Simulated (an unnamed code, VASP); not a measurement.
# Cross-check of WSeS (2H-WSSe bilayer, AA) between VASP and the unnamed code, part 2 of 2

Aim: how closely do two programs agree when they are given the same cell, functional and k mesh? The structure shown is the start of the unnamed-code relaxation below; VASP solves that cell, so the two are compared at the walk's first step.

VASP 6.6.1 and the unnamed code.

So far: The starting structure; the unnamed code: relaxation, PBE with D3(BJ); VASP: single point, PBE with D3(BJ), start cell.

## (3) VASP: single point, PBE with D3(BJ), start cell (continued)

Level of this step: PBE with D3(BJ), no spin polarisation; plane waves and PAW (Se, W, S) (VASP).

Numbers of over 12 decimals in the logs are rounded to 6 here.

From OUTCAR (step 3):

```text
ion  position               nearest neighbor table
   1  0.333  0.667  0.203-   3 2.68   3 2.68   3 2.68
   2  0.333  0.667  0.353-   4 2.68   4 2.68   4 2.68
   3  0.000  0.000  0.246-   5 2.53   5 2.53   5 2.53   1 2.68   1 2.68   1 2.68
   4  0.000  0.000  0.396-   6 2.53   6 2.53   6 2.53   2 2.68   2 2.68   2 2.68
   5  0.333  0.667  0.284-   3 2.53   3 2.53   3 2.53
   6  0.333  0.667  0.435-   4 2.53   4 2.53   4 2.53

  LATTYP: Found a hexagonal cell.
 ALAT       =     3.2500000000
 C/A-ratio  =    13.6366926154

 Subroutine GETGRP returns: Found  6 space group operations
 (whereof  6 operations were pure point group operations)

The static configuration has the point symmetry C_3v.

 Found     19 irreducible k-points:

   k-points           NKPTS =     19   k-points in BZ     NKDIM =     19   number of bands    NBANDS=     24

   dimension x,y,z NGX =    24 NGY =   24 NGZ =  336
   dimension x,y,z NGXF=    48 NGYF=   48 NGZF=  672

   ENCUT  =  520.0 eV  38.22 Ry    6.18 a.u.   6.04  6.04 82.40*2*pi/ulx,y,z

   NELECT =      36.0000    total number of electrons

 k-points in reciprocal lattice and weights: Automatic mesh
   0.00000000  0.00000000  0.00000000       0.007
   0.08333333  0.00000000  0.00000000       0.042
   0.16666667  0.00000000  0.00000000       0.042
   0.25000000  0.00000000  0.00000000       0.042
   0.33333333  0.00000000  0.00000000       0.042
   0.41666667  0.00000000  0.00000000       0.042
   0.50000000  0.00000000  0.00000000       0.021
   0.08333333  0.08333333  0.00000000       0.042
   0.16666667  0.08333333  0.00000000       0.083
[...]
0.33333333  0.25000000  0.00000000       0.083
   0.33333333  0.33333333  0.00000000       0.014

 dipolmoment           0.000000      0.000000      0.067534 electrons x Angstroem

 average (electrostatic) potential at core
       1 -60.8019       2 -60.2160       3 -48.6097       4 -48.0207       5 -94.0285
       6 -93.4181

 E-fermi :  -1.7136

 k-point     1 :       0.0000    0.0000    0.0000
  band No.  band energies     occupation
    ...
     14      -3.1856      2.00000
     15      -2.9967      2.00000
     16      -2.5946      2.00000
     17      -2.5946      2.00000
     18      -2.3393      1.99999
     19      -0.0457      0.00000
     20      -0.0457      0.00000
     21       0.2510      0.00000
     22       0.2510      0.00000
     23       0.6115      0.00000
    ...

 k-point     2 :       0.0833    0.0000    0.0000
  band No.  band energies     occupation
    ...
     14      -3.3151      2.00000
     15      -3.1337      2.00000
     16      -2.7281      2.00000
     17      -2.6495      2.00000
     18      -2.3758      2.00000
     19      -0.3597      0.00000
     20      -0.0986      0.00000
     21      -0.0468      0.00000
     22       0.3322      0.00000
     23       0.3328      0.00000
    ...

 k-point     3 :       0.1667    0.0000    0.0000
  band No.  band energies     occupation
    ...
     14      -3.5514      2.00000
     15      -3.5077      2.00000
     16      -2.9327      2.00000
     17      -2.8906      2.00000
     18      -2.5680      2.00000
     19      -0.9729      0.00000
     20      -0.4145      0.00000
     21      -0.2838      0.00000
     22       0.0869      0.00000
     23       0.3180      0.00000
    ...

 Edisp (eV)   -2.15403

  Total      -8.10320    -8.10320   -17.69723     0.00000     0.00000     0.00000
  in kB     -32.02411   -32.02412   -69.94007     0.00000     0.00000     0.00000
  external pressure =      -44.66 kB  Pullay stress =        0.00 kB

  energy-cutoff  :      520.00
  volume of cell :      405.41
      direct lattice vectors                 reciprocal lattice vectors
     3.250000000  0.000000000  0.000000000     0.307692308  0.177646209  0.000000000
    -1.625000000  2.814583000  0.000000000     0.000000000  0.355292418  0.000000000
     0.000000000  0.000000000 44.319251000     0.000000000  0.000000000  0.022563558

 POSITION                                       TOTAL-FORCE (eV/Angst)
 -----------------------------------------------------------------------------------
      0.00000      1.87639      9.00000         0.000000      0.000000      2.755656
      0.00000      1.87639     15.65481        -0.000000     -0.000000      3.115696
      0.00000      0.00000     10.91072        -0.000000     -0.000000     -0.198065
      0.00000      0.00000     17.56553        -0.000000     -0.000000     -0.046864
      0.00000      1.87639     12.60481         0.000000     -0.000000     -3.020989
      0.00000      1.87639     19.25963         0.000000      0.000000     -2.605433
 -----------------------------------------------------------------------------------
    total drift:                                0.000000      0.001210     -0.000113

  FREE ENERGIE OF THE ION-ELECTRON SYSTEM (eV)
  ---------------------------------------------------
  free  energy   TOTEN  =       -46.2736435515 eV

  energy  without entropy=      -46.2735328857  energy(sigma->0) =      -46.27358822

 vacuum level on the upper side and lower side of the slab         3.667         2.332

 total charge
# of ion       s       p       d       tot
------------------------------------------
    1        1.482   2.262   0.049   3.793
    2        1.490   2.261   0.051   3.803
    3        0.494   0.540   3.945   4.978
    4        0.495   0.541   3.942   4.979
    5        1.369   2.285   0.000   3.654
    6        1.362   2.282   0.000   3.644
--------------------------------------------------
tot          6.692  10.172   7.987  24.851

[... 3 further parts left out ...]
```

This run has no spin polarisation, so a moment on W, if there is one, isn't seen.

## (4) Side by side

Known differences besides the potentials themselves: the unnamed code cuts the interaction across the vacuum, VASP repeats the sheet with a dipole correction (LDIPOL); the data sets hold 72 valence electrons in the unnamed code (on its default PAW (the set named soft_2) files) and 36 in VASP; the cutoff is 420 eV in the unnamed code and 520 eV in VASP. Total energies have different zeros and are not compared.

Forces (eV/Å; atoms numbered as in POSCAR):

```tsv
atom	unnamed code x, y, z	VASP x, y, z
Se1	0.000, 0.000, 2.692	0.000, 0.000, 2.756
Se2	0.000, 0.000, 3.054	0.000, 0.000, 3.116
W3	0.000, 0.000, -0.226	0.000, 0.000, -0.198
W4	0.000, 0.000, -0.077	0.000, 0.000, -0.047
S5	0.000, 0.000, -2.931	0.000, 0.000, -3.021
S6	0.000, 0.000, -2.513	0.000, 0.000, -2.605
```

The forces differ by 38 meV/Å r.m.s., which is 2.8 % of the r.m.s. force of 1.359 eV/Å (both taken over all components). Where the cell holds vacuum, a pressure given here is an average over it and none of the material.

## (5) Summary of results

| Item | Value |
| --- | --- |
| r.m.s. force difference (single point, PBE with D3(BJ), start cell) | 2.8 % of the r.m.s. force |

What this shows: The r.m.s. force difference is 2.8 % of the r.m.s. force (single point, PBE with D3(BJ), start cell), within the 3 % picked in this series as the mark of a large difference. The data sets hold unlike numbers of valence electrons (72 in the unnamed code and 36 in VASP), so part of the differences may come from the potentials. How closely two codes agree says nothing of how well the functional describes the real material.

Measured cost of the runs behind these results (WSeS, 6 atoms, k-mesh 12×12×1):

| program | run | level | cutoff | hardware | wall time |
| --- | --- | --- | --- | --- | --- |
| VASP | SCF | PBE+D3(BJ) | 520 eV | 2 MPI ranks of Intel Xeon Platinum 8581C at 2.10GHz (Emerald Rapids), shared host | not given |
| unnamed code | cell relaxation | PBE-D3(BJ) | 420 eV | 4 threads of Arm Neoverse N1, overloaded host | 6 min |

[Lines on the potential files, build, host, timing and source positions are cut from VASP's logs without a mark.]

[Logs are printed without paths, hosts, clocks, repeated set-up lines and the standing remarks that a program may print on its own settings, such as how far it seeks lower states.]

[Hosts, paths, dates, database ids (printed as entryN), source tags and the programs' standing remarks are cut or masked in the printed files.]

[VASP runs that did not converge can be left out without a line of their own.]
